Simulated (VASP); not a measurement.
Level of theory: PBE GGA, VASP's PBE PAW potentials (set 64) (plane waves; VASP).

Input for VASP

### INCAR
```
LASPH=.TRUE.
ISMEAR=0
LMAXMIX=4   # l cut-off of mixed one-centre charges
LREAL=.FALSE.
EDIFF=1E-6   # SCF stop (eV)
LCHARG=.FALSE.
ALGO=Normal   # blocked Davidson
ENCUT=480   # plane-wave cut-off (eV)
NELM=100   # most electronic steps
NSW=60
SIGMA=0.05   # width (eV)
LWAVE=.FALSE.
ISIF=3   # ions, shape and volume
PREC=Accurate
GGA=PE
EDIFFG=-0.02
IBRION=2
SYSTEM=Te2Mo
```

File KPOINTS:
```
Automatic mesh
0
Gamma
7 7 2
0 0 0
```

### POSCAR
```
Te2Mo
1.0
  3.5501935624   0.0000000000   0.0000000000
 -1.7750967812   3.0745573386   0.0000000000
  0.0000000000   0.0000000000  14.8185372449
Te Mo
4 2
Cartesian
 -0.0000017751   2.0497059173   9.3066689667
  1.7750985563   1.0248514213   5.5118682782
  1.7750985563   1.0248514213   1.8974003443
 -0.0000017751   2.0497059173  12.9211369006
 -0.0000017751   2.0497059173   3.7046343112
  1.7750985563   1.0248514213  11.1139029337
```

POTCAR, in this order: Te Mo (PBE.64 set). Program: vasp_std.

What VASP printed:

OUTCAR:
```
 ion  position               nearest neighbor table
   1  0.333  0.667  0.628-   6 2.73   6 2.73   6 2.73   4 3.61
   2  0.667  0.333  0.372-   5 2.73   5 2.73   5 2.73   3 3.61
   3  0.667  0.333  0.128-   5 2.73   5 2.73   5 2.73   2 3.61
   4  0.333  0.667  0.872-   6 2.73   6 2.73   6 2.73   1 3.61
   5  0.333  0.667  0.250-   2 2.73   3 2.73   2 2.73   3 2.73   2 2.73   3 2.73
   6  0.667  0.333  0.750-   1 2.73   4 2.73   1 2.73   4 2.73   1 2.73   4 2.73
  LATTYP: Found a hexagonal cell.
 ALAT       =     3.5501935624
 C/A-ratio  =     4.1740082574
 Subroutine PRICEL returns:
 Original cell was already a primitive cell.
 Subroutine GETGRP returns: Found 24 space group operations
The static configuration has the point symmetry D_3d.
 The point group associated with its full space group is D_6h.
The dynamic configuration has the point symmetry D_3d.
 Subroutine INISYM returns: Found 24 space group operations
 Subroutine IBZKPT returns following result:
 Found     16 irreducible k-points:

 Following reciprocal coordinates:
            Coordinates               Weight
  0.000000  0.000000  0.000000      1.000000
  0.142857  0.000000  0.000000      6.000000
  0.285714  0.000000  0.000000      6.000000
  0.428571  0.000000  0.000000      6.000000
  0.142857  0.142857  0.000000      6.000000
  0.285714  0.142857  0.000000     12.000000
  0.428571  0.142857  0.000000      6.000000
  0.285714  0.285714  0.000000      6.000000
  0.000000  0.000000  0.500000      1.000000
  0.142857  0.000000  0.500000      6.000000
  0.285714  0.000000  0.500000      6.000000
  0.428571  0.000000  0.500000      6.000000
  0.142857  0.142857  0.500000      6.000000
  0.285714  0.142857  0.500000     12.000000
  0.428571  0.142857  0.500000      6.000000
  0.285714  0.285714  0.500000      6.000000
   k-points           NKPTS =     16   k-points in BZ     NKDIM =     16   number of bands    NBANDS=     22
   number of dos      NEDOS =    301   number of ions     NIONS =      6
...
```

OSZICAR:
```
...
DAV:  10    -0.360896576012E+02    0.16154E-05   -0.15631E-06   400   0.625E-03    0.114E-02
DAV:  11    -0.360896571898E+02    0.41138E-06   -0.68161E-07   382   0.411E-03
   3 F= -.36089657E+02 E0= -.36089657E+02  d E =-.464787E-03
       N       E                     dE             d eps       ncg     rms          rms(c)
DAV:   1    -0.360897475593E+02   -0.89958E-04   -0.15025E-03   704   0.179E-01    0.384E-02
DAV:   2    -0.360897446033E+02    0.29560E-05   -0.10014E-04   824   0.547E-02    0.186E-02
DAV:   3    -0.360897428423E+02    0.17610E-05   -0.11183E-05   854   0.176E-02    0.643E-03
DAV:   4    -0.360897422064E+02    0.63589E-06   -0.42574E-06   670   0.970E-03
   4 F= -.36089742E+02 E0= -.36089742E+02  d E =-.850166E-04
       N       E                     dE             d eps       ncg     rms          rms(c)
DAV:   1    -0.360899814385E+02   -0.23860E-03   -0.13562E-02   704   0.539E-01    0.104E-01
DAV:   2    -0.360899669076E+02    0.14531E-04   -0.62788E-04   712   0.141E-01    0.465E-02
DAV:   3    -0.360899583463E+02    0.85612E-05   -0.26476E-05   898   0.312E-02    0.249E-02
DAV:   4    -0.360899522455E+02    0.61009E-05   -0.30876E-05   728   0.227E-02    0.205E-02
DAV:   5    -0.360899524920E+02   -0.24655E-06   -0.12095E-06   400   0.615E-03
   5 F= -.36089952E+02 E0= -.36089952E+02  d E =-.295302E-03
       N       E                     dE             d eps       ncg     rms          rms(c)
DAV:   1    -0.360903490401E+02   -0.39679E-03   -0.54233E-02   704   0.108E+00    0.210E-01
DAV:   2    -0.360902855074E+02    0.63533E-04   -0.26121E-03   712   0.289E-01    0.946E-02
DAV:   3    -0.360902495745E+02    0.35933E-04   -0.11453E-04   872   0.660E-02    0.483E-02
DAV:   4    -0.360902233863E+02    0.26188E-04   -0.11893E-04   728   0.445E-02    0.413E-02
DAV:   5    -0.360902243877E+02   -0.10014E-05   -0.62395E-06   872   0.122E-02    0.296E-02
DAV:   6    -0.360902257710E+02   -0.13834E-05   -0.66884E-06   682   0.110E-02    0.154E-02
DAV:   7    -0.360902261310E+02   -0.36000E-06   -0.46550E-06   572   0.103E-02
   6 F= -.36090226E+02 E0= -.36090226E+02  d E =-.568941E-03
       N       E                     dE             d eps       ncg     rms          rms(c)
DAV:   1    -0.360905922572E+02   -0.36649E-03   -0.21701E-01   704   0.215E+00    0.433E-01
DAV:   2    -0.360903332417E+02    0.25902E-03   -0.10308E-02   712   0.574E-01    0.184E-01
DAV:   3    -0.360901808830E+02    0.15236E-03   -0.44893E-04   880   0.130E-01    0.946E-02
DAV:   4    -0.360900687038E+02    0.11218E-03   -0.47591E-04   722   0.891E-02    0.815E-02
DAV:   5    -0.360900722917E+02   -0.35879E-05   -0.24111E-05   928   0.238E-02    0.564E-02
DAV:   6    -0.360900758667E+02   -0.35750E-05   -0.24958E-05   960   0.207E-02    0.289E-02
DAV:   7    -0.360900765339E+02   -0.66715E-06   -0.20414E-05   952   0.198E-02    0.119E-02
DAV:   8    -0.360900759282E+02    0.60571E-06   -0.37894E-06   556   0.879E-03
   7 F= -.36090076E+02 E0= -.36090076E+02  d E =-.418738E-03
       N       E                     dE             d eps       ncg     rms          rms(c)
DAV:   1    -0.360905488367E+02   -0.47230E-03   -0.10303E-01   704   0.148E+00    0.298E-01
DAV:   2    -0.360904105966E+02    0.13824E-03   -0.48864E-03   712   0.395E-01    0.122E-01
DAV:   3    -0.360903346823E+02    0.75914E-04   -0.21429E-04   880   0.895E-02    0.623E-02
DAV:   4    -0.360902781041E+02    0.56578E-04   -0.22354E-04   722   0.614E-02    0.549E-02
DAV:   5    -0.360902794672E+02   -0.13631E-05   -0.11267E-05   882   0.164E-02    0.364E-02
DAV:   6    -0.360902789957E+02    0.47151E-06   -0.10483E-05   848   0.135E-02    0.195E-02
DAV:   7    -0.360902780147E+02    0.98104E-06   -0.85620E-06   768   0.131E-02
   8 F= -.36090278E+02 E0= -.36090278E+02  d E =-.620825E-03
       N       E                     dE             d eps       ncg     rms          rms(c)
DAV:   1    -0.360904490112E+02   -0.17002E-03   -0.46068E-03   704   0.324E-01    0.742E-02
DAV:   2    -0.360904178724E+02    0.31139E-04   -0.25935E-04   776   0.887E-02    0.275E-02
DAV:   3    -0.360904089817E+02    0.88907E-05   -0.21841E-05   876   0.260E-02    0.103E-02
DAV:   4    -0.360904032623E+02    0.57195E-05   -0.18689E-05   734   0.185E-02    0.164E-02
DAV:   5    -0.360904031205E+02    0.14180E-06   -0.92570E-07   388   0.549E-03
   9 F= -.36090403E+02 E0= -.36090403E+02  d E =-.125106E-03
       N       E                     dE             d eps       ncg     rms          rms(c)
DAV:   1    -0.360911738131E+02   -0.77055E-03   -0.41677E-02   704   0.975E-01    0.210E-01
DAV:   2    -0.360908875579E+02    0.28626E-03   -0.23857E-03   782   0.271E-01    0.924E-02
DAV:   3    -0.360908096279E+02    0.77930E-04   -0.17424E-04   870   0.754E-02    0.387E-02
DAV:   4    -0.360907566332E+02    0.52995E-04   -0.18120E-04   728   0.562E-02    0.513E-02
DAV:   5    -0.360907572991E+02   -0.66594E-06   -0.89488E-06   828   0.147E-02
  10 F= -.36090757E+02 E0= -.36090757E+02  d E =-.479284E-03
       N       E                     dE             d eps       ncg     rms          rms(c)
DAV:   1    -0.360930376079E+02   -0.22810E-02   -0.16611E-01   704   0.195E+00    0.413E-01
DAV:   2    -0.360918938456E+02    0.11438E-02   -0.95263E-03   770   0.542E-01    0.191E-01
DAV:   3    -0.360915847186E+02    0.30913E-03   -0.67685E-04   876   0.149E-01    0.828E-02
DAV:   4    -0.360913688598E+02    0.21586E-03   -0.74116E-04   734   0.113E-01    0.105E-01
DAV:   5    -0.360913726565E+02   -0.37967E-05   -0.36487E-05   888   0.287E-02    0.627E-02
DAV:   6    -0.360913717100E+02    0.94644E-06   -0.45049E-05   986   0.278E-02    0.412E-02
DAV:   7    -0.360913734239E+02   -0.17139E-05   -0.18643E-05   952   0.202E-02    0.204E-02
DAV:   8    -0.360913730756E+02    0.34837E-06   -0.45276E-06   614   0.928E-03
  11 F= -.36091373E+02 E0= -.36091373E+02  d E =-.109506E-02
       N       E                     dE             d eps       ncg     rms          rms(c)
DAV:   1    -0.360987957003E+02   -0.74223E-02   -0.66080E-01   704   0.388E+00    0.860E-01
DAV:   2    -0.360943720777E+02    0.44236E-02   -0.36842E-02   782   0.107E+00    0.359E-01
DAV:   3    -0.360931123215E+02    0.12598E-02   -0.27220E-03   872   0.298E-01    0.152E-01
DAV:   4    -0.360922845598E+02    0.82776E-03   -0.27697E-03   734   0.221E-01    0.206E-01
DAV:   5    -0.360922852183E+02   -0.65857E-06   -0.14529E-04   848   0.603E-02    0.108E-01
DAV:   6    -0.360922750956E+02    0.10123E-04   -0.15447E-04   924   0.505E-02    0.720E-02
DAV:   7    -0.360922798825E+02   -0.47868E-05   -0.35223E-05   950   0.290E-02    0.322E-02
DAV:   8    -0.360922796202E+02    0.26226E-06   -0.11209E-05   784   0.146E-02    0.163E-02
DAV:   9    -0.360922797317E+02   -0.11152E-06   -0.15086E-06   388   0.716E-03
  12 F= -.36092280E+02 E0= -.36092280E+02  d E =-.200172E-02
       N       E                     dE             d eps       ncg     rms          rms(c)
DAV:   1    -0.361182932702E+02   -0.26014E-01   -0.26072E+00   704   0.769E+00    0.176E+00
DAV:   2    -0.361013577323E+02    0.16936E-01   -0.14060E-01   768   0.209E+00    0.696E-01
DAV:   3    -0.360963251604E+02    0.50326E-02   -0.10234E-02   870   0.579E-01    0.303E-01
DAV:   4    -0.360930193653E+02    0.33058E-02   -0.10441E-02   740   0.427E-01    0.408E-01
DAV:   5    -0.360929922427E+02    0.27123E-04   -0.58788E-04   866   0.118E-01    0.218E-01
DAV:   6    -0.360929510877E+02    0.41155E-04   -0.58650E-04   916   0.989E-02    0.133E-01
DAV:   7    -0.360929673686E+02   -0.16281E-04   -0.12874E-04   948   0.553E-02    0.560E-02
DAV:   8    -0.360929663653E+02    0.10033E-05   -0.43822E-05   934   0.285E-02    0.289E-02
DAV:   9    -0.360929667170E+02   -0.35174E-06   -0.98628E-06   918   0.154E-02
  13 F= -.36092967E+02 E0= -.36092967E+02  d E =-.268870E-02
```

### OUTCAR
```
------------------------ aborting loop because EDIFF is reached ----------------------------------------
  FORCE on cell =-STRESS in cart. coord.  units (eV):
  Direction    XX          YY          ZZ          XY          YZ          ZX
  --------------------------------------------------------------------------------------
  Total        0.0143752      0.0143752     -0.0605023      0.0000000      0.0000000      0.0000000
  in kB        0.1382055      0.1382055     -0.5816777      0.0000000      0.0000000      0.0000000
  external PRESSURE =      -0.1017556 kB  Pullay stress =       0.0000000 kB
  volume of cell :      166.65
      direct lattice vectors                 reciprocal lattice vectors
     3.550423592  0.000000000 -0.000000000     0.281656533  0.162614500  0.000000000
    -1.775211796  3.074756550  0.000000000    -0.000000000  0.325229001 -0.000000000
    -0.000000000  0.000000000 15.265437635     0.000000000 -0.000000000  0.065507457
 POSITION                                       TOTAL-FORCE (eV/Angst)
 -----------------------------------------------------------------------------------
     -0.00000      2.04984      9.64261        -0.000000      0.000000      0.010114
      1.77521      1.02492      5.62282         0.000000     -0.000000     -0.010114
      1.77521      1.02492      2.00990         0.000000      0.000000      0.010114
     -0.00000      2.04984     13.25554         0.000000     -0.000000     -0.010114
     -0.00000      2.04984      3.81636        -0.000000      0.000000      0.000000
      1.77521      1.02492     11.44908         0.000000     -0.000000      0.000000
 -----------------------------------------------------------------------------------
    total drift:                               -0.000927      0.000535     -0.000253
  FREE ENERGIE OF THE ION-ELECTRON SYSTEM (eV)
  ---------------------------------------------------
  free  energy   TOTEN  =       -36.0929667170 eV

  energy  without entropy=      -36.0929667170  energy(sigma->0) =      -36.09296672

 reached required accuracy - stopping structural energy minimisation
```
(Selected blocks of OUTCAR.)

**CONTCAR**
```
Te2Mo
   1.00000000000000
     3.5504235917455742    0.0000000000000000   -0.0000000000000000
    -1.7752117958727871    3.0747565498153024    0.0000000000000000
    -0.0000000000000000    0.0000000000000000   15.2654376354661796
  Te              Mo
     4     2
Direct
     0.3333330000000032    0.6666669999999968    0.6316631693602882
     0.6666669999999968    0.3333330000000032    0.3683368306397119
     0.6666669999999968    0.3333330000000032    0.1316631693602880
     0.3333330000000032    0.6666669999999968    0.8683368306397118
     0.3333330000000032    0.6666669999999968    0.2500000000000000
     0.6666669999999968    0.3333330000000032    0.7500000000000000
```

OUTCAR:
```
 val. band max:        5.4908197948   @ k =   0.0000   0.0000   0.0000

 cond. band min:       6.7060121192   @ k =   0.2857   0.1429   0.0000


 Fermi energy:         5.7396803499

 k-point     1 :       0.0000    0.0000    0.0000
  band No.  band energies     occupation
      1      -7.0084      2.00000
      2      -6.9111      2.00000
      3      -6.1417      2.00000
      4      -5.9844      2.00000
      5       0.3627      2.00000
      6       0.9639      2.00000
      7       3.1803      2.00000
      8       3.9404      2.00000
      9       3.9404      2.00000
     10       3.9444      2.00000
     11       3.9444      2.00000
     12       4.7065      2.00000
     13       4.7066      2.00000
     14       4.7156      2.00000
     15       4.7157      2.00000
     16       4.7359      2.00000
     17       4.8474      2.00000
     18       5.4908      2.00000
     19       8.6541      0.00000
     20       8.6541      0.00000
     21       8.6954      0.00000
     22       8.6954      0.00000

 k-point     2 :       0.1429    0.0000    0.0000
  band No.  band energies     occupation
      1      -6.7406      2.00000
      2      -6.6451      2.00000
      3      -5.9424      2.00000
      4      -5.7941      2.00000
      5       0.6577      2.00000
      6       1.2487      2.00000
      7       2.9722      2.00000
      8       3.3511      2.00000
      9       3.3673      2.00000
     10       3.7471      2.00000
     11       4.1601      2.00000
     12       4.1696      2.00000
     13       4.3707      2.00000
     14       4.3853      2.00000
     15       4.6291      2.00000
     16       4.8755      2.00000
     17       5.2229      2.00000
     18       5.3049      2.00000
     19       7.7005      0.00000
     20       7.8496      0.00000
     21       7.9202      0.00000
     22       7.9565      0.00000

 k-point     3 :       0.2857    0.0000    0.0000
  band No.  band energies     occupation
      1      -6.0197      2.00000
...
```

Energy and stress use the plane-wave basis of the starting cell. Without a dispersion term in the relaxation, distances and binding between the weakly bound layers, chains or molecules are unreliable, and so is what depends on them. Unless said otherwise, spin-orbit coupling is left out, though it shifts the bands of the heavy elements here. The band edges printed are the extremes on the 7×7×2 mesh only. It misses K and most of the line from Γ to K, where band edges of such layered compounds can lie, so the gap read from them is an upper bound at this level and geometry.

The structure comes from a computed database's Te2Mo entry (P6_3/mmc); how it stands against other phases isn't given here. This run relaxes it. Symmetry was kept, so distortions that lower it aren't found. The start is the result of an earlier pass.
